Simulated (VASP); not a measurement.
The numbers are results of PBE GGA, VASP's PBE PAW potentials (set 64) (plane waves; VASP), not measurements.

A VASP calculation is set up with these files.

**POSCAR**
```
WSe2
1.0
  3.3830090000   0.0000000000   0.0000000000
 -1.6915040000   2.9297720000   0.0000000000
  0.0000000000   0.0000000000  13.9981970000
W Se
2 4
Cart
  1.6915063582   0.9765896901  10.4986477500
 -0.0000013582   1.9531823099   3.4995492500
 -0.0000013582   1.9531823099  12.1924295870
  1.6915063582   0.9765896901   1.8057674130
  1.6915063582   0.9765896901   5.1933310870
 -0.0000013582   1.9531823099   8.8048659130
```

File KPOINTS:
```
K-points
0
G
 9 9 2
```

### INCAR
```
SYSTEM  =  WSe2
PREC  =  Accurate; ENCUT  =  300; LREAL  =  F
LASPH  =  T
EDIFF  =  1E-6; NELM  =  100; ALGO  =  Normal
LMAXMIX  =  6
ISMEAR  =  -1; SIGMA  =  0.01
GGA  =  PE
ISIF  =  2
LWAVE  =  F; LCHARG  =  F
```

POTCAR, in this order: W_sv Se (PBE.64 set). Program: vasp_std.

What VASP printed:

OSZICAR:
```
       N       E                     dE             d eps       ncg     rms          rms(c)
DAV:   1     0.372619499662E+03    0.37262E+03   -0.21863E+04  1760   0.107E+03
DAV:   2    -0.232289600660E+02   -0.39585E+03   -0.38734E+03  1890   0.328E+02
DAV:   3    -0.448213313495E+02   -0.21592E+02   -0.21459E+02  1794   0.744E+01
DAV:   4    -0.453698362327E+02   -0.54850E+00   -0.54710E+00  1915   0.118E+01
DAV:   5    -0.453815855654E+02   -0.11749E-01   -0.11743E-01  1825   0.172E+00    0.261E+01
DAV:   6    -0.436331957265E+02    0.17484E+01   -0.14871E+01  1727   0.199E+01    0.900E+00
DAV:   7    -0.433295444703E+02    0.30365E+00   -0.57156E+00  1773   0.984E+00    0.546E+00
DAV:   8    -0.431461264991E+02    0.18342E+00   -0.78766E-01  1951   0.479E+00    0.107E+00
DAV:   9    -0.431475800225E+02   -0.14535E-02   -0.58761E-02  1941   0.124E+00    0.703E-01
DAV:  10    -0.431469313058E+02    0.64872E-03   -0.17023E-02  1909   0.832E-01    0.198E-01
DAV:  11    -0.431467678800E+02    0.16343E-03   -0.21106E-03  1868   0.280E-01    0.985E-02
DAV:  12    -0.431467940538E+02   -0.26174E-04   -0.13650E-04  1893   0.533E-02    0.823E-02
DAV:  13    -0.431468062182E+02   -0.12164E-04   -0.10520E-04  2021   0.565E-02    0.579E-03
DAV:  14    -0.431468100977E+02   -0.38795E-05   -0.57725E-06  1583   0.128E-02    0.500E-03
DAV:  15    -0.431468107432E+02   -0.64543E-06   -0.64387E-07  1259   0.423E-03
   1 F= -.43146811E+02 E0= -.43146811E+02  d E =0.000000E+00
```

**OUTCAR**
```
------------------------ aborting loop because EDIFF is reached ----------------------------------------
  FORCE on cell =-STRESS in cart. coord.  units (eV):
  Direction    XX          YY          ZZ          XY          YZ          ZX
  --------------------------------------------------------------------------------------
  Total       -4.4190818     -4.4190826     -3.7546919     -0.0000008     -0.0000000      0.0000000
  in kB      -51.0309371    -51.0309463    -43.3586556     -0.0000087     -0.0000000      0.0000000
  external PRESSURE =     -48.4735130 kB  Pullay stress =       0.0000000 kB
  volume of cell :      138.74
      direct lattice vectors                 reciprocal lattice vectors
     3.383009000  0.000000000  0.000000000     0.295594839  0.170661694  0.000000000
    -1.691504000  2.929772000  0.000000000     0.000000000  0.341323489  0.000000000
     0.000000000  0.000000000 13.998197000     0.000000000  0.000000000  0.071437772
 POSITION                                       TOTAL-FORCE (eV/Angst)
 -----------------------------------------------------------------------------------
      1.69151      0.97659     10.49865         0.000000      0.000000      0.000000
     -0.00000      1.95318      3.49955        -0.000000     -0.000000      0.000000
     -0.00000      1.95318     12.19243         0.000000     -0.000000     -0.578451
      1.69151      0.97659      1.80577         0.000000      0.000000      0.578451
      1.69151      0.97659      5.19333         0.000000      0.000000     -0.578451
     -0.00000      1.95318      8.80487         0.000000     -0.000000      0.578451
 -----------------------------------------------------------------------------------
    total drift:                               -0.001050      0.000421     -0.000034
  FREE ENERGIE OF THE ION-ELECTRON SYSTEM (eV)
  ---------------------------------------------------
  free  energy   TOTEN  =       -43.1468107432 eV

  energy  without entropy=      -43.1468107432  energy(sigma->0) =      -43.14681074
```
(Selected blocks of OUTCAR.)

At this cut-off the stress carries a Pulay error, which pulls relaxed volumes low.

The structure is a computed database's WSe2 entry with its cell scaled up, so the negative pressure and the forces on Se are mainly those of a stretched crystal; how the phase stands against other phases isn't given here. The cell was not relaxed at this level.
